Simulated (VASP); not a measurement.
Data:

```yaml
crystal:
  lattice:
    - [1.24514, -2.13508, 0.00000]
    - [1.24514, 2.13508, 0.00000]
    - [0.00000, 0.00000, 3.98297]
  atoms:
    - { symbol: Co, position: [0.33241, 0.66759, 0.25000], spin: 1.6 }
    - { symbol: Co, position: [0.66759, 0.33241, 0.75000], spin: 1.6 }
```

Computed with PBE GGA, VASP's PBE PAW potentials (set 64) (plane waves; VASP). Numerical set-up: 480 eV cut-off, 16×16×8 Γ-centred mesh, first-order Methfessel-Paxton smearing of 0.10 eV, potentials Co.

Estimate the cell moment, energy per atom (σ→0), pressure, band gap (on the k-mesh) with the smallest direct gap where there is one.

```yaml
band gap (on the k-mesh): none (metal, semimetal or under 0.01 eV)
cell_moment: 3.13 μB
energy per atom (σ→0): -7.033 eV/atom
pressure: 4.41 GPa
```

Give the moment on each site (PAW-sphere projection).

| site | moment (μB) |
|---|---|
| Co1 | 1.58 |
| Co2 | 1.58 |

Total energies compare only between runs with the same potentials, cut-off and functional.

The compound is Co in the hcp structure. This cell was strained or had an atom moved on purpose. Symmetry was kept, so distortions that lower it aren't found.
